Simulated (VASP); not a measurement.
Computed with PBE GGA, VASP's PBE PAW potentials (set 64) (plane waves; VASP).

A VASP calculation is set up with these files.

KPOINTS:
```
Automatic mesh
0
Gamma
3 3 3
0 0 0
```

### POSCAR
```
CsPbBr3
1
    5.9486300000     0.0000000000     0.0000000000
    0.0000000000     5.9486300000     0.0000000000
    0.0000000000     0.0000000000     5.9486300000
Cs Pb Br
1 1 3
Direct
  0.0000000000   0.0000000000   0.0000000000
  0.5000000000   0.5000000000   0.5000000000
  0.5000000000   0.5000000000   0.0000000000
  0.0000000000   0.5000000000   0.5000000000
  0.5000000000   0.0000000000   0.5000000000
```

### INCAR
```
# general
SYSTEM   =  CsPbBr3
PREC     =  Accurate
ENCUT    =  300   # plane-wave cut-off (eV)
LREAL    =  F   # projection in real space or not
LASPH    =  T   # aspherical one-centre terms

# electronic loop
EDIFF    =  1E-6
NELM     =  100   # most electronic steps
ALGO     =  Normal
LMAXMIX  =  4   # l cut-off of mixed one-centre charges

# smearing
ISMEAR   =  0   # Gaussian
SIGMA    =  0.01

# functional
GGA      =  PE

# ions
ISIF     =  2   # forces and stress, cell fixed

# output
LWAVE    =  F
LCHARG   =  F
```

POTCAR, in this order: Cs_sv Pb_d Br (PBE.64 set). Program: vasp_std.

What VASP printed:

File OSZICAR:
```
       N       E                     dE             d eps       ncg     rms          rms(c)
DAV:   1     0.321060677216E+03    0.32106E+03   -0.14135E+04   216   0.987E+02
DAV:   2     0.176554485507E+02   -0.30341E+03   -0.30066E+03   270   0.282E+02
DAV:   3    -0.154215414747E+02   -0.33077E+02   -0.32911E+02   232   0.104E+02
DAV:   4    -0.165565518685E+02   -0.11350E+01   -0.11320E+01   272   0.262E+01
DAV:   5    -0.165888838366E+02   -0.32332E-01   -0.32324E-01   260   0.335E+00    0.415E+00
DAV:   6    -0.160318637569E+02    0.55702E+00   -0.10828E+00   304   0.102E+01    0.244E+00
DAV:   7    -0.159862423794E+02    0.45621E-01   -0.50947E-01   308   0.395E+00    0.102E+00
DAV:   8    -0.159954751582E+02   -0.92328E-02   -0.62251E-02   272   0.206E+00    0.181E-01
DAV:   9    -0.159952127206E+02    0.26244E-03   -0.11346E-02   276   0.801E-01    0.106E-01
DAV:  10    -0.159955368130E+02   -0.32409E-03   -0.10894E-03   240   0.203E-01    0.355E-02
DAV:  11    -0.159956204759E+02   -0.83663E-04   -0.18844E-04   232   0.959E-02    0.853E-03
DAV:  12    -0.159956220278E+02   -0.15519E-05   -0.23806E-05   296   0.511E-02    0.528E-03
DAV:  13    -0.159956218928E+02    0.13497E-06   -0.23376E-06   212   0.131E-02
   1 F= -.15995622E+02 E0= -.15995622E+02  d E =-.125349E-74
```

File OUTCAR:
```
------------------------ aborting loop because EDIFF is reached ----------------------------------------
  FORCE on cell =-STRESS in cart. coord.  units (eV):
  Direction    XX          YY          ZZ          XY          YZ          ZX
  --------------------------------------------------------------------------------------
  Total        0.1938715      0.1938715      0.1938715     -0.0000000     -0.0000000      0.0000000
  in kB        1.4756171      1.4756171      1.4756171     -0.0000000     -0.0000000      0.0000000
  external PRESSURE =       1.4756171 kB  Pullay stress =       0.0000000 kB
  volume of cell :      210.50
      direct lattice vectors                 reciprocal lattice vectors
     5.948630000  0.000000000  0.000000000     0.168105934  0.000000000  0.000000000
     0.000000000  5.948630000  0.000000000     0.000000000  0.168105934  0.000000000
     0.000000000  0.000000000  5.948630000     0.000000000  0.000000000  0.168105934
 POSITION                                       TOTAL-FORCE (eV/Angst)
 -----------------------------------------------------------------------------------
      0.00000      0.00000      0.00000         0.000000      0.000000      0.000000
      2.97431      2.97431      2.97431         0.000000      0.000000      0.000000
      2.97431      2.97431      0.00000         0.000000      0.000000      0.000000
      0.00000      2.97431      2.97431         0.000000      0.000000      0.000000
      2.97431      0.00000      2.97431         0.000000      0.000000      0.000000
 -----------------------------------------------------------------------------------
    total drift:                                0.000000      0.000000      0.000000
  FREE ENERGIE OF THE ION-ELECTRON SYSTEM (eV)
  ---------------------------------------------------
  free  energy   TOTEN  =       -15.9956218928 eV

  energy  without entropy=      -15.9956218928  energy(sigma->0) =      -15.99562189
```
(Selected blocks of OUTCAR.)

OUTCAR:
```
 val. band max:       -0.3102481183   @ k =   0.3333   0.3333   0.3333

 cond. band min:       3.6538837184   @ k =   0.3333   0.3333   0.3333


 Fermi energy:        -0.1813784082

 k-point     1 :       0.0000    0.0000    0.0000
  band No.  band energies     occupation
      1     -20.4614      2.00000
      2     -15.8043      2.00000
      3     -15.8043      2.00000
      4     -15.6716      2.00000
      5     -15.6716      2.00000
      6     -15.6716      2.00000
      7     -13.6476      2.00000
      8     -13.0213      2.00000
      9     -13.0213      2.00000
     10      -7.2501      2.00000
     11      -7.2501      2.00000
     12      -7.2501      2.00000
     13      -5.9861      2.00000
     14      -3.1331      2.00000
     15      -3.1331      2.00000
     16      -3.1331      2.00000
     17      -1.0563      2.00000
     18      -1.0563      2.00000
     19      -1.0563      2.00000
     20      -0.9570      2.00000
     21      -0.9570      2.00000
     22      -0.9570      2.00000
     23       4.0368      0.00000
     24       5.1945      0.00000
     25       5.1945      0.00000
     26       5.9406      0.00000

 k-point     2 :       0.3333    0.0000    0.0000
  band No.  band energies     occupation
      1     -20.4607      2.00000
      2     -15.8043      2.00000
      3     -15.7646      2.00000
      4     -15.6720      2.00000
      5     -15.6720      2.00000
      6     -15.6712      2.00000
      7     -13.5401      2.00000
      8     -13.1988      2.00000
      9     -13.0201      2.00000
     10      -7.2444      2.00000
     11      -7.2427      2.00000
     12      -7.2427      2.00000
     13      -6.5310      2.00000
     14      -3.0658      2.00000
     15      -3.0658      2.00000
     16      -1.8980      2.00000
     17      -1.1561      2.00000
     18      -1.1561      2.00000
     19      -1.1449      2.00000
     20      -1.0306      2.00000
     21      -1.0306      2.00000
     22      -0.8125      2.00000
...
```

At this cut-off the stress carries a Pulay error, which pulls relaxed volumes low.  Unless said otherwise, spin-orbit coupling is left out, though it shifts the bands of the heavy elements here.

The structure is the ideal cubic perovskite, CsPbBr3's high-temperature phase, from a computed database; symmetry holds its forces at zero. The cell was not relaxed at this level. The run is one of a series of settings (KPOINTS 3×3×3 Γ-centred mesh against the base run), some of them coarse on purpose. This mesh misses the R point (½, ½, ½), where cubic CsPbBr3 has both band edges, so the band edges printed above make the gap far too wide. A Γ-centred mesh with even divisions, such as the base run's 4×4×4, includes R.
